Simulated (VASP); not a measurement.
```
Ag2O
1.0
    4.62006     0.00000     0.00000
    0.00000     4.62006     0.00000
    0.00000     0.00000     4.62006
Ag O
4 2
Direct
  0.75000   0.25000   0.75000
  0.25000   0.75000   0.75000
  0.75000   0.75000   0.25000
  0.25000   0.25000   0.25000
  0.00000   0.00000   0.00000
  0.50000   0.50000   0.50000
```

Level of theory: AM05 GGA, VASP's PBE PAW potentials (set 64) (plane waves; VASP 6.6.1). Numerical set-up: 520 eV cut-off, 7×7×7 Γ-centred mesh, first-order Methfessel-Paxton smearing of 0.10 eV, potentials Ag O.

Problem. Give the stress tensor in GPa (positive for a compressed cell).

Solution. 
```
6.10  0.00  0.00
0.00  6.10  0.00
0.00  0.00  6.10
```
The pressure is its mean diagonal, 6.10 GPa.

The compound is Ag2O in the cuprite structure. This cell is one point of a volume scan, at 0.94 of the reference volume.
